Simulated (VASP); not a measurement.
# YSi2 (I4/mmm) in VASP: notebook

The runs below take YSi2 through single point, relaxation of cell and atoms, with r2SCAN.

Program: VASP 6.6.1. These are calculated values, not measurements. Logs are shortened: lines on timing, memory, paths and dates and some standing lists are left out, and cuts for length are marked.

**1. The cell of the first run**

It takes space group I4/mmm (No. 139, tetragonal). The conventional cell has a = 3.389 Å, b = 3.389 Å, c = 9.958 Å, α = 90.00°, β = 90.00°, γ = 90.00°. Y (site symmetry 4/mmm) has 10 Si at 2.94 to 3.15 Å and 4 Y at 3.39 Å within 3.9 Å. Si (site symmetry 4mm) has 8 Si at 2.56 to 3.39 Å and 5 Y at 2.94 to 3.15 Å within 3.4 Å.

**2. Single point, r2SCAN**

POSCAR reads:

```
YSi2
1.0
    0.0000000000      3.3891787444      0.0000000000
    3.3891787444      0.0000000000      0.0000000000
    1.6945893722      1.6945893722     -4.9788318167
Y Si
1 2
Direct
    0.0000000000      0.0000000000      0.0000000000
    0.2949742027      0.2949742027      0.4100515945
    0.7050257973      0.7050257973      0.5899484055
```

INCAR.step1 reads:

```
SYSTEM = YSi2
  PREC = Accurate
  ENCUT = 520
  ISMEAR = -1
  SIGMA = 0.1
  LREAL = .FALSE.
  LASPH = .TRUE.
  NELM = 80
  NBANDS = 16
  GGA = PE
  ALGO = Normal
  EDIFF = 1E-4
  LWAVE = .TRUE.
  LCHARG = .FALSE.
```

INCAR.step2 reads:

```
SYSTEM = YSi2
  PREC = Accurate
  ENCUT = 520
  EDIFF = 1E-6
  ISMEAR = -1
  SIGMA = 0.1
  LREAL = .FALSE.
  LASPH = .TRUE.
  NELM = 80
  ALGO = Normal
  ISIF = 2
  LWAVE = .FALSE.
  LCHARG = .TRUE.
  METAGGA = R2SCAN
  LMIXTAU = .TRUE.
  LELF = .TRUE.
  LVHAR = .TRUE.
  NBANDS = 16
  ISTART = 1
```

KPOINTS reads:

```
regular mesh
0
G
  9 9 9
  0 0 0
```

Potentials or basis: VASP PAW PBE potentials, release 64 (Y_sv, Si).

Run with:

```
$ cat potpaw_PBE.64/Y_sv/POTCAR potpaw_PBE.64/Si/POTCAR > POTCAR
$ cp INCAR.step1 INCAR
$ mpirun -np 1 vasp_std > vasp.out
$ cp INCAR.step2 INCAR
$ mpirun -np 1 vasp_std > vasp.out
```

OUTCAR:

```text
SYSTEM = YSi2
   PREC = Accurate
   ENCUT = 520
   EDIFF = 1E-6
   ISMEAR = -1
   LREAL = .FALSE.
   LASPH = .TRUE.
   NELM = 80
   ISIF = 2
   METAGGA = R2SCAN
   ISTART = 1

 ion  position               nearest neighbor table
   1  0.000  0.000  0.000-   3 2.94   2 2.94   3 3.15   2 3.15   3 3.15   3 3.15   2 3.15   2 3.15
                             3 3.15   2 3.15
   2  0.295  0.295  0.410-   3 2.56   3 2.56   3 2.56   3 2.56   1 2.94   1 3.15   1 3.15   1 3.15
                             1 3.15
   3  0.705  0.705  0.590-   2 2.56   2 2.56   2 2.56   2 2.56   1 2.94   1 3.15   1 3.15   1 3.15
                             1 3.15

  LATTYP: Found a body centered tetragonal cell.
 ALAT       =     3.3891787444
 C/A-ratio  =     2.9380756768

  Lattice vectors:

 A1 = (  -1.6945893722,   1.6945893722,   4.9788318167)
 A2 = (   1.6945893722,  -1.6945893722,   4.9788318167)
 A3 = (   1.6945893722,   1.6945893722,  -4.9788318167)

Analysis of symmetry for initial positions (statically):
=====================================================================
 Subroutine PRICEL returns:
 Original cell was already a primitive cell.

 Routine SETGRP: Setting up the symmetry group for a
 body centered tetragonal supercell.

 Subroutine GETGRP returns: Found 16 space group operations
 (whereof 16 operations were pure point group operations)
 out of a pool of 16 trial point group operations.

The static configuration has the point symmetry D_4h.

Analysis of symmetry for dynamics (positions and initial velocities):
=====================================================================
 Subroutine PRICEL returns:
 Original cell was already a primitive cell.

 Routine SETGRP: Setting up the symmetry group for a
 body centered tetragonal supercell.

 Subroutine GETGRP returns: Found 16 space group operations
 (whereof 16 operations were pure point group operations)
 out of a pool of 16 trial point group operations.

The dynamic configuration has the point symmetry D_4h.

 Subroutine INISYM returns: Found 16 space group operations
 (whereof 16 operations are pure point group operations),
 and found     1 'primitive' translations

----------------------------------------------------------------------------------------

                                     Primitive cell

  volume of cell :      57.1895

  direct lattice vectors                    reciprocal lattice vectors
     0.000000000  3.389178744  0.000000000     0.000000000  0.295056731  0.100425164
     3.389178744  0.000000000  0.000000000     0.295056731  0.000000000  0.100425164
     1.694589372  1.694589372 -4.978831817     0.000000000  0.000000000 -0.200850327

  length of vectors
     3.389178744  3.389178744  5.525579837     0.311678822  0.311678822  0.200850327

  position of ions in fractional coordinates (direct lattice)
     0.000000000  0.000000000  0.000000000
     0.294974203  0.294974203  0.410051594
     0.705025797  0.705025797  0.589948406

  ion indices of the primitive-cell ions
   primitive index   ion index
                 1           1
                 2           2
                 3           3

----------------------------------------------------------------------------------------

 KPOINTS: regular mesh

Automatic generation of k-mesh.
 Grid dimensions read from file:
 generate k-points for:    9    9    9

 Generating k-lattice:

  Cartesian coordinates                     Fractional coordinates (reciprocal lattice)
     0.000000000  0.032784081  0.011158352     0.111111111  0.000000000 -0.000000000
     0.032784081  0.000000000  0.011158352     0.000000000  0.111111111 -0.000000000
     0.000000000  0.000000000 -0.022316703     0.000000000  0.000000000  0.111111111

  Length of vectors
     0.034630980  0.034630980  0.022316703

  Shift w.r.t. Gamma in fractional coordinates (k-lattice)
     0.000000000  0.000000000  0.000000000

 Subroutine IBZKPT returns following result:
 ===========================================

 Found     75 irreducible k-points:

 Following reciprocal coordinates:
            Coordinates               Weight
  0.000000  0.000000  0.000000      1.000000
  0.111111  0.000000  0.000000      8.000000
  0.222222  0.000000  0.000000      8.000000
  0.333333  0.000000  0.000000      8.000000
  0.444444  0.000000  0.000000      8.000000
  0.111111  0.111111  0.000000      8.000000
[... 16 lines left out ...]
 -0.333333  0.333333  0.000000      4.000000
  0.444444  0.444444  0.000000      8.000000
 [... further k-points ...]
   k-points           NKPTS =     75   k-points in BZ     NKDIM =     75   number of bands    NBANDS=     16
   number of dos      NEDOS =    301   number of ions     NIONS =      3
   total plane-waves  NPLWV =  32928
   dimension x,y,z NGX =    28 NGY =   28 NGZ =   42
   dimension x,y,z NGXF=    56 NGYF=   56 NGZF=   84
   ions per type =               1   2
   NGX,Y,Z   is equivalent  to a cutoff of  13.73, 13.73, 12.64 a.u.
   NGXF,Y,Z  is equivalent  to a cutoff of  27.47, 27.47, 25.27 a.u.
 SYSTEM =  YSi2
   PREC   = accura    normal or accurate (medium, high low for compatibility)
   ISTART =      1    job   : 0-new  1-cont  2-samecut
   ICHARG =      0    charge: 1-file 2-atom 10-const
   ISPIN  =      1    spin polarized calculation?
   LNONCOLLINEAR =      F non collinear calculations
   LSORBIT =      F    spin-orbit coupling
   LASPH  =      T    aspherical Exc in radial PAW
   ENCUT  =  520.0 eV  38.22 Ry    6.18 a.u.   6.30  6.30 10.27*2*pi/ulx,y,z
   NELM   =     80;   NELMIN=  2; NELMDL=  0     # of ELM steps
   EDIFF  = 0.1E-05   stopping-criterion for ELM
   LREAL  =      F    real-space projection
   EDIFFG = 0.1E-04   stopping-criterion for IOM
   NSW    =      0    number of steps for IOM
   IBRION =     -1    ionic relax: 0-MD 1-quasi-New 2-CG
   NFREE  =      0    steps in history (QN), initial steepest desc. (CG)
   ISIF   =      2    stress and relaxation
   ISYM   =      2    0-nonsym 1-usesym 2-fastsym
   POTIM  = 0.5000    time-step for ionic-motion
   TEBEG  =    0.0;   TEEND  =   0.0 temperature during run
   PSTRESS=    0.0 pullay stress
   NELECT =      19.0000    total number of electrons
   NUPDOWN=      -1.0000    fix difference up-down
   EMIN   =  10.00;   EMAX   =-10.00  energy-range for DOS
   EFERMI =   0.00;   METHOD = LEGACY
   ISMEAR =    -1;   SIGMA  =   0.10  broadening in eV -4-tet -1-fermi 0-gaus
   EFERMI_NEDOS =   21; number of points for ismear=-14 and -15
   IALGO  =     38    algorithm
   IMIX   =      4    mixing-type and parameters
     AMIX     =   0.40;   BMIX     =  1.00
     AMIX_MAG =   1.60;   BMIX_MAG =  1.00
  volume/ion in A,a.u.               =      19.06       128.64
  Fermi-wavevector in a.u.,A,eV,Ry     =   1.133846  2.142657 17.491728  1.285606
  Thomas-Fermi vector in A             =   2.270549
   LORBIT       =      0    0 simple, 1 ext, 2 COOP (PROOUT), +10 PAW based schemes
   METAGGA = R2SCAN    functional components
   LHFCALC =     F    Hartree Fock is set to
   AEXX    =    0.0000 exact exchange contribution
   IVDW    =     0    specifies the selected vdW correction
   LEPSILON=     F    determine dielectric tensor
   LRPA    =     F    only Hartree local field effects (RPA)
 non-spin polarized calculation
  energy-cutoff  :      520.00
  volume of cell :       57.19
 maximum number of plane-waves:      1561
 NGX is ok and might be reduce to    28
   NGX = 13   NGY = 13   NGZ = 21

 number of electron      19.0000001 magnetization

 Free energy of the ion-electron system (eV)
  ---------------------------------------------------
  ext. energy  EPLUGINS =         0.00000000
  ---------------------------------------------------
  free energy    TOTEN  =       -38.68084124 eV

  energy without entropy =      -38.61590509  energy(sigma->0) =      -38.64837317

 E-fermi :   6.9131     XC(G=0): -11.2502

 val. band max:        6.9083199108   @ k =  -0.2222   0.0000   0.1111
 cond. band min:       6.9131490973   @ k =   0.3333   0.0000   0.1111
 fundamental gap:      0.0048291864
 Fermi energy:         6.9130585390

 k-point     1 :       0.0000    0.0000    0.0000
  band No.  band energies     occupation
      1     -37.1366      2.00000
      2     -16.5255      2.00000
      3     -16.3112      2.00000
      4     -16.3112      2.00000
      5      -5.6797      2.00000
      6       2.1983      2.00000
[... 8 lines left out ...]
     15      12.5201      0.00000
     16      12.5201      0.00000

 k-point     2 :       0.1111    0.0000    0.0000
  band No.  band energies     occupation
      1     -37.1311      2.00000
      2     -16.5178      2.00000
      3     -16.3788      2.00000
      4     -16.3054      2.00000
      5      -5.4918      2.00000
      6       1.9841      2.00000
[... 8 lines left out ...]
     15      11.6989      0.00000
     16      12.3987      0.00000

 k-point     3 :       0.2222    0.0000    0.0000
  band No.  band energies     occupation
      1     -37.1171      2.00000
      2     -16.5459      2.00000
      3     -16.4978      2.00000
      4     -16.2906      2.00000
      5      -4.9439      2.00000
      6       1.3310      2.00000
[... 8 lines left out ...]
     15      12.1821      0.00000
     16      12.3316      0.00000

 k-point     4 :       0.3333    0.0000    0.0000
  band No.  band energies     occupation
      1     -37.1010      2.00000
      2     -16.7292      2.00000
      3     -16.4748      2.00000
      4     -16.2737      2.00000
      5      -4.0761      2.00000
      6      -0.0345      2.00000
[... 8 lines left out ...]
     15      11.4911      0.00000
     16      12.4432      0.00000

 k-point     5 :       0.4444    0.0000    0.0000
  band No.  band energies     occupation
      1     -37.0905      2.00000
      2     -16.8454      2.00000
      3     -16.4595      2.00000
      4     -16.2626      2.00000
      5      -2.9468      2.00000
      6      -1.5320      2.00000
[... 8 lines left out ...]
     15      11.6945      0.00000
     16      12.3639      0.00000

 k-point     6 :       0.1111    0.1111    0.0000
  band No.  band energies     occupation
      1     -37.1256      2.00000
      2     -16.5121      2.00000
      3     -16.3776      2.00000
      4     -16.3670      2.00000
      5      -5.2784      2.00000
      6       1.7244      2.00000
[... 8 lines left out ...]
     15      11.7922      0.00000
     16      12.2900      0.00000
[... 267 lines left out ...]
 k-point    21 :       0.4444    0.3333    0.0000
  band No.  band energies     occupation
      1     -37.0563      2.00000
      2     -16.7791      2.00000
      3     -16.6506      2.00000
      4     -16.4069      2.00000
      5      -1.4683      2.00000
      6      -0.4007      2.00000
[... 8 lines left out ...]
     15      11.8612      0.00000
     16      14.2385      0.00000

 k-point    22 :      -0.4444    0.3333   -0.0000
  band No.  band energies     occupation
      1     -37.0563      2.00000
      2     -16.7793      2.00000
      3     -16.6505      2.00000
      4     -16.4041      2.00000
      5      -1.6822      2.00000
      6      -0.1543      2.00000
[... 8 lines left out ...]
     15      11.4683      0.00000
     16      13.3864      0.00000

 k-point    23 :      -0.3333    0.3333    0.0000
  band No.  band energies     occupation
      1     -37.0665      2.00000
      2     -16.6784      2.00000
      3     -16.6587      2.00000
      4     -16.4179      2.00000
      5      -2.7444      2.00000
      6       1.1278      2.00000
[... 8 lines left out ...]
     15      10.8944      0.00000
     16      12.6981      0.00000

 k-point    24 :       0.4444    0.4444    0.0000
  band No.  band energies     occupation
      1     -37.0462      2.00000
      2     -16.7596      2.00000
      3     -16.7593      2.00000
      4     -16.3900      2.00000
      5      -0.4077      2.00000
      6      -0.0050      2.00000
[... 8 lines left out ...]
     15      12.0927      0.00000
     16      14.3439      0.00000

 [... further k-points ...]
[... 5 lines left out ...]
  --------------------------------------------------------------------------------------
  -------------------------------------------------------------------------------------
  Total       -0.0066905     -0.0066905     -0.0286896      0.0000000      0.0000000      0.0000000
  in kB       -0.1874350     -0.1874350     -0.8037455      0.0000000      0.0000000      0.0000000
  external PRESSURE =      -0.3928719 kB  Pullay stress =       0.0000000 kB

 VOLUME and BASIS-vectors are now :
 -----------------------------------------------------------------------------
  energy-cutoff  :      520.00
  volume of cell :       57.19
      direct lattice vectors                 reciprocal lattice vectors
     0.000000000  3.389178744  0.000000000     0.000000000  0.295056731  0.100425164
     3.389178744  0.000000000  0.000000000     0.295056731  0.000000000  0.100425164
     1.694589372  1.694589372 -4.978831817     0.000000000  0.000000000 -0.200850327

 POSITION                                       TOTAL-FORCE (eV/Angst)
 -----------------------------------------------------------------------------------
      0.00000      0.00000      0.00000         0.000000      0.000000      0.000000
      1.69459      1.69459     -2.04158        -0.000000     -0.000000     -0.002173
      3.38918      3.38918     -2.93725        -0.000000     -0.000000      0.002173
 -----------------------------------------------------------------------------------
    total drift:                               -0.000000      0.000000      0.000000

  FREE ENERGIE OF THE ION-ELECTRON SYSTEM (eV)
  ---------------------------------------------------
  free  energy   TOTEN  =       -38.6808412437 eV

  energy  without entropy=      -38.6159050904  energy(sigma->0) =      -38.64837317
```

Run time: 2.1 min. Hardware: 1 thread of Intel Xeon 6975P-C (Granite Rapids), shared host; peak memory 0.24 GiB.

Results:

| Item | Value |
| --- | --- |
| Free energy | -38.6808 eV |
| Pressure | 0.0 GPa |
| Band gap on the k mesh | zero (an odd number of electrons rules out a gap without spin polarisation) |

Forces on the atoms (eV/Å):
```
Y    0.000  0.000  0.000
Si   0.000  0.000 -0.002
Si   0.000  0.000  0.002
```

Caveat: the PAW data sets were made with another functional, which shifts forces and pressure a little; an odd number of electrons without spin polarisation forces a metal; a magnetic or distorted state may lie lower.

(Part 1 of 2 ends here.)
